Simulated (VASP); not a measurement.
## RbCaCl3 (strained cubic perovskite): a r²SCAN single-point calculation in VASP

INCAR

```
NBANDS = 28
IBRION = -1
ISIF = 2
NELM = 120
EDIFF = 1E-7
ISMEAR = 0
LWAVE = .FALSE.
PREC = Accurate
LCHARG = .FALSE.
LREAL = .FALSE.
NSW = 0
METAGGA = R2SCAN
LASPH = .TRUE.
ALGO = Normal
SIGMA = 0.01
ENCUT = 520
```

KPOINTS

```
KPOINTS created by Atomic Simulation Environment
0
Gamma
4 4 4
0 0 0
```

KPOINTS_OPT

```
special points
4
Reciprocal
0.0000000000 0.0000000000 0.0000000000 1
0.0000000000 0.5000000000 0.0000000000 1
0.5000000000 0.5000000000 0.0000000000 1
0.5000000000 0.5000000000 0.5000000000 1
```

POSCAR

```
Rb Ca Cl
 1.0000000000000000
     5.6364425346000004    0.0000000000000000    0.0000000000000000
     0.0000000000000000    5.6364425346000004    0.0000000000000000
     0.0000000000000000    0.0000000000000000    5.6364425346000004
 Rb  Ca  Cl
   1   1   3
Cartesian
  0.0000000000000000  0.0000000000000000  0.0000000000000000
  2.8182212672999998  2.8182212672999998  2.8182212672999998
  2.8182212672999998  2.8182212672999998  0.0000000000000000
  2.8182212672999998  0.0000000000000000  2.8182212672999998
  0.0000000000000000  2.8182212672999998  2.8182212672999998
```

VASP ran with the recommended PBE PAW datasets (40 valence electrons in the cell).

OSZICAR

```
N       E                     dE             d eps       ncg     rms          rms(c)
DAV:   1     0.282037770800E+03    0.28204E+03   -0.18150E+04   560   0.127E+03
DAV:   2    -0.335339125195E+02   -0.31557E+03   -0.30902E+03   736   0.287E+02
DAV:   3    -0.608321632632E+02   -0.27298E+02   -0.27200E+02   784   0.821E+01
DAV:   4    -0.618320376930E+02   -0.99987E+00   -0.99546E+00  1024   0.137E+01
DAV:   5    -0.618607396973E+02   -0.28702E-01   -0.28699E-01   824   0.149E+00    0.507E+00
DAV:   6    -0.516264016371E+02    0.10234E+02   -0.29860E+00   952   0.107E+01    0.452E+00
DAV:   7    -0.515638351438E+02    0.62566E-01   -0.70100E-01   792   0.343E+00    0.228E+00
DAV:   8    -0.515798728729E+02   -0.16038E-01   -0.42785E-02   772   0.113E+00    0.769E-01
DAV:   9    -0.515883438487E+02   -0.84710E-02   -0.21919E-02   720   0.859E-01    0.222E-01
DAV:  10    -0.515897256142E+02   -0.13818E-02   -0.22898E-03   724   0.279E-01    0.428E-02
DAV:  11    -0.515898494991E+02   -0.12388E-03   -0.33500E-04   728   0.107E-01    0.210E-02
DAV:  12    -0.515898605819E+02   -0.11083E-04   -0.37523E-05   936   0.326E-02    0.412E-03
DAV:  13    -0.515898614262E+02   -0.84429E-06   -0.21777E-06   860   0.880E-03    0.268E-03
DAV:  14    -0.515898610677E+02    0.35847E-06   -0.85584E-07   732   0.484E-03    0.752E-04
DAV:  15    -0.515898610413E+02    0.26438E-07   -0.20659E-08   404   0.818E-04
   1 F= -.51589861E+02 E0= -.51589861E+02  d E =-.106586E-88
       N       E                     dE             ncg
DAV:   1     0.518440621485E+03   -0.31950E+04      224
DAV:   2    -0.767990923137E+03   -0.12864E+04      288
DAV:   3    -0.876409873382E+03   -0.10842E+03      344
DAV:   4    -0.879216850425E+03   -0.28070E+01      368
DAV:   5    -0.879339910616E+03   -0.12306E+00      344
DAV:   6    -0.879341816918E+03   -0.19063E-02      336
DAV:   7    -0.879341890688E+03   -0.73770E-04      352
DAV:   8    -0.879341892097E+03   -0.14093E-05      336
DAV:   9    -0.879341892142E+03   -0.44747E-07      288
```

From OUTCAR

```
k-points           NKPTS =     10   k-points in BZ     NKDIM =     10   number of bands    NBANDS=     28

   NELECT =      40.0000    total number of electrons

   dimension x,y,z NGX =    42 NGY =   42 NGZ =   42
   dimension x,y,z NGXF=    84 NGYF=   84 NGZF=   84

  energy-cutoff  :      520.00
  volume of cell :      179.07
      direct lattice vectors                 reciprocal lattice vectors
     5.636442535  0.000000000  0.000000000     0.177416871  0.000000000  0.000000000
     0.000000000  5.636442535  0.000000000     0.000000000  0.177416871  0.000000000
     0.000000000  0.000000000  5.636442535     0.000000000  0.000000000  0.177416871

 k-points in reciprocal lattice and weights: KPOINTS created by Atomic Simulation Env
   0.00000000  0.00000000  0.00000000       0.016
   0.25000000  0.00000000  0.00000000       0.094
   0.50000000  0.00000000  0.00000000       0.047
   0.25000000  0.25000000  0.00000000       0.188
   0.50000000  0.25000000  0.00000000       0.188
   0.50000000  0.50000000  0.00000000       0.047
   0.25000000  0.25000000  0.25000000       0.125
   0.50000000  0.25000000  0.25000000       0.188
   ...

 E-fermi :  -1.8412

 k-point     1 :       0.0000    0.0000    0.0000
  band No.  band energies     occupation
      1     -42.1345      2.00000
      2     -27.5590      2.00000
      3     -22.2494      2.00000
      4     -22.2494      2.00000
      5     -22.2494      2.00000
      6     -15.1623      2.00000
      7     -14.8994      2.00000
      8     -14.8994      2.00000
      9     -11.0674      2.00000
     10     -11.0674      2.00000
     11     -11.0674      2.00000
     12      -3.4085      2.00000
     13      -3.4085      2.00000
     14      -3.4085      2.00000
     15      -2.3944      2.00000
     16      -2.3944      2.00000
     17      -2.3944      2.00000
     18      -2.2484      2.00000
     19      -2.2484      2.00000
     20      -2.2484      2.00000
     21       3.3723      0.00000
     22       4.1833      0.00000
     23       4.1833      0.00000
     24       4.1833      0.00000
     25       5.2422      0.00000
     26       5.2422      0.00000
     27       5.6047      0.00000
     28       5.6047      0.00000

 k-point     2 :       0.2500    0.0000    0.0000
  band No.  band energies     occupation
      1     -42.1345      2.00000
      2     -27.5588      2.00000
      3     -22.2582      2.00000
      4     -22.2493      2.00000
      5     -22.2493      2.00000
      6     -15.1212      2.00000
      7     -14.8983      2.00000
      8     -14.8980      2.00000
      9     -11.0660      2.00000
     10     -11.0660      2.00000
     11     -11.0644      2.00000
     12      -3.4952      2.00000
     13      -3.3479      2.00000
     14      -3.3479      2.00000
     15      -2.5643      2.00000
     16      -2.4874      2.00000
     17      -2.4874      2.00000
     18      -2.4439      2.00000
     19      -2.2970      2.00000
     20      -2.2970      2.00000
     21       3.9492      0.00000
     22       4.2455      0.00000
     23       4.5576      0.00000
     24       4.5576      0.00000
     25       5.2751      0.00000
     26       5.4601      0.00000
     27       5.9202      0.00000
     28       5.9934      0.00000

 k-point     3 :       0.5000    0.0000    0.0000
  band No.  band energies     occupation
      1     -42.1344      2.00000
      2     -27.5587      2.00000
      3     -22.2670      2.00000
      4     -22.2492      2.00000
      5     -22.2492      2.00000
      6     -15.0813      2.00000
      7     -14.8973      2.00000
      8     -14.8949      2.00000
      9     -11.0646      2.00000
     10     -11.0646      2.00000
     11     -11.0614      2.00000
     12      -3.5879      2.00000
     13      -3.2676      2.00000
     14      -3.2676      2.00000
     15      -2.8335      2.00000
     16      -2.6201      2.00000
     17      -2.6201      2.00000
     18      -2.4920      2.00000
     19      -2.3222      2.00000
     20      -2.3222      2.00000
     21       4.3128      0.00000
     22       4.9753      0.00000
     23       5.0125      0.00000
     24       5.0125      0.00000
     25       5.0913      0.00000
     26       5.2888      0.00000
     27       6.2748      0.00000
     28       6.5133      0.00000

 k-point     4 :       0.2500    0.2500    0.0000
  band No.  band energies     occupation
      1     -42.1344      2.00000
      2     -27.5587      2.00000
      3     -22.2582      2.00000
      4     -22.2581      2.00000
      5     -22.2492      2.00000
      6     -15.0776      2.00000
      7     -14.8976      2.00000
      8     -14.8967      2.00000
      9     -11.0687      2.00000
     10     -11.0646      2.00000
     11     -11.0631      2.00000
     12      -3.6466      2.00000
     13      -3.2805      2.00000
     14      -3.2693      2.00000
     15      -2.9157      2.00000
     16      -2.5279      2.00000
     17      -2.5271      2.00000
     18      -2.4524      2.00000
     19      -2.4037      2.00000
     20      -2.2225      2.00000
     21       4.4245      0.00000
     22       4.5977      0.00000
     23       4.6056      0.00000
     24       4.8503      0.00000
     25       5.3954      0.00000
     26       5.9276      0.00000
     27       6.2708      0.00000
     28       6.2749      0.00000

 k-point     5 :       0.5000    0.2500    0.0000
  band No.  band energies     occupation
      1     -42.1344      2.00000
      2     -27.5586      2.00000
      3     -22.2669      2.00000
      4     -22.2581      2.00000
      5     -22.2491      2.00000
      6     -15.0346      2.00000
      7     -14.8959      2.00000
      8     -14.8952      2.00000
      9     -11.0674      2.00000
     10     -11.0658      2.00000
     11     -11.0632      2.00000
     12      -3.7780      2.00000
     13      -3.2160      2.00000
     14      -3.1871      2.00000
     15      -3.1403      2.00000
     16      -2.6350      2.00000
     17      -2.6299      2.00000
     18      -2.4803      2.00000
     19      -2.4651      2.00000
     20      -2.1603      2.00000
     21       4.6484      0.00000
     22       5.0261      0.00000
     23       5.2090      0.00000
     24       5.2376      0.00000
     25       5.4466      0.00000
     26       5.8086      0.00000
     27       6.6217      0.00000
     28       6.8215      0.00000

 k-point     6 :       0.5000    0.5000    0.0000
  band No.  band energies     occupation
      1     -42.1343      2.00000
      2     -27.5585      2.00000
      3     -22.2668      2.00000
      4     -22.2668      2.00000
      5     -22.2490      2.00000
      6     -14.9863      2.00000
      7     -14.8955      2.00000
      8     -14.8955      2.00000
      9     -11.0702      2.00000
     10     -11.0702      2.00000
     11     -11.0619      2.00000
     12      -3.9587      2.00000
     13      -3.3218      2.00000
     14      -3.1812      2.00000
     15      -3.0617      2.00000
     16      -2.6498      2.00000
     17      -2.6498      2.00000
     18      -2.6065      2.00000
     19      -2.6065      2.00000
     20      -1.9894      2.00000
     21       5.0400      0.00000
     22       5.0400      0.00000
     23       5.2908      0.00000
     24       5.5271      0.00000
     25       6.2917      0.00000
     26       6.5686      0.00000
     27       6.5686      0.00000
     28       6.8133      0.00000

 k-point     7 :       0.2500    0.2500    0.2500
  band No.  band energies     occupation
      1     -42.1344      2.00000
      2     -27.5586      2.00000
      3     -22.2581      2.00000
      4     -22.2580      2.00000
      5     -22.2580      2.00000
      6     -15.0325      2.00000
      7     -14.8958      2.00000
      8     -14.8958      2.00000
      9     -11.0706      2.00000
     10     -11.0706      2.00000
     11     -11.0616      2.00000
     12      -3.7973      2.00000
     13      -3.2357      2.00000
     14      -3.2357      2.00000
     15      -2.9647      2.00000
     16      -2.8354      2.00000
     17      -2.8354      2.00000
     18      -2.2485      2.00000
     19      -2.2485      2.00000
     20      -2.1963      2.00000
     21       4.6510      0.00000
     22       4.8832      0.00000
     23       4.8832      0.00000
     24       4.9846      0.00000
     25       5.9669      0.00000
     26       5.9669      0.00000
     27       6.5283      0.00000
     28       6.5286      0.00000

 ...

  Total       -3.1486790     -3.1486790     -3.1486790     -0.0000000     -0.0000000      0.0000000
  in kB      -28.1723915    -28.1723915    -28.1723915     -0.0000000     -0.0000000      0.0000000
  external PRESSURE =     -28.1723915 kB  Pullay stress =       0.0000000 kB

 POSITION                                       TOTAL-FORCE (eV/Angst)
 -----------------------------------------------------------------------------------
      0.00000      0.00000      0.00000         0.000000      0.000000      0.000000
      2.81822      2.81822      2.81822         0.000000      0.000000      0.000000
      2.81822      2.81822      0.00000         0.000000      0.000000      0.000000
      2.81822      0.00000      2.81822         0.000000      0.000000      0.000000
      0.00000      2.81822      2.81822         0.000000      0.000000      0.000000
 -----------------------------------------------------------------------------------
    total drift:                                0.000000     -0.000000     -0.000000

  FREE ENERGIE OF THE ION-ELECTRON SYSTEM (eV)
  ---------------------------------------------------
  free  energy   TOTEN  =       -51.5898610413 eV

  energy  without entropy=      -51.5898610413  energy(sigma->0) =      -51.58986104
```

| Item | Value |
| --- | --- |
| gap between bands v and c | 5.35 eV |
| least direct gap | 5.62 eV |
| pressure | -2.8 GPa |

Band v is the last that the valence electrons fill when counted band by band, and c is the next.
